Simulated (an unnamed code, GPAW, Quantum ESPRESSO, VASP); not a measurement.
## One structure in several programs: GaAs (F-43m, 2 atoms in the cell)

Self-consistent single point.

```yaml
crystal:
  lattice:
    - [0.00000, 2.82500, 2.82500]
    - [2.82500, 0.00000, 2.82500]
    - [2.82500, 2.82500, 0.00000]
  atoms:
    - { symbol: Ga, position: [0.00000, 0.00000, 0.00000] }
    - { symbol: As, position: [0.25000, 0.25000, 0.25000] }
```

Shared settings, as the unnamed code writes them: kpoints.mp_grid.grid = 8 8 8; scf.occupations.method = fermi_dirac; scf.occupations.width = 0.01 eV. Potentials and cutoffs stand in the table.

| code | model | pressure (GPa) | gap on the mesh (eV) | cutoff |
|---|---|---|---|---|
| unnamed code | LDA (PW92), default PAW files made with PBE | -1.81 | 0.298 | default |
| VASP | LDA (PZ), VASP's LDA PAW potentials (set 64) | – | 0.345 | 300 eV |
| Quantum ESPRESSO | LDA (PZ), GBRV 1.5 ultrasoft (LDA) pseudopotentials | -1.58 | 0.303 | 50 Ry |
| GPAW | LDA (Perdew-Wang 92), GPAW PAW datasets LDA (gpaw-data 1.0.1) | -0.73 | 0.377 | 550 eV |

A dash marks a value that a program does not give, or that is left out as unsure.

Gaps are read on the mesh.

The spread over the programs that give each value: pressure within 1.08 GPa; gap on the mesh within 0.079 eV. These aren't like potentials: GPAW's run has 8 valence electrons in the cell, with the Ga 3d shell frozen in the core, while the other programs treat that shell as valence.

The unnamed code's pressure is given at a fixed set of plane waves, as the other plane-wave codes print theirs. The same LDA comes in different parametrisations, which differ slightly.

VASP's run is marked for a possible Pulay error in its stress at this cutoff; no cutoff test was made.

The starting cell has typed, rounded lattice constants, without a prior relaxation at this level.

Left out of this page: ABINIT, CP2K, Elk, FLEUR and SIESTA (not drawn, or without a comparable value).

Keys are those of the unnamed code.
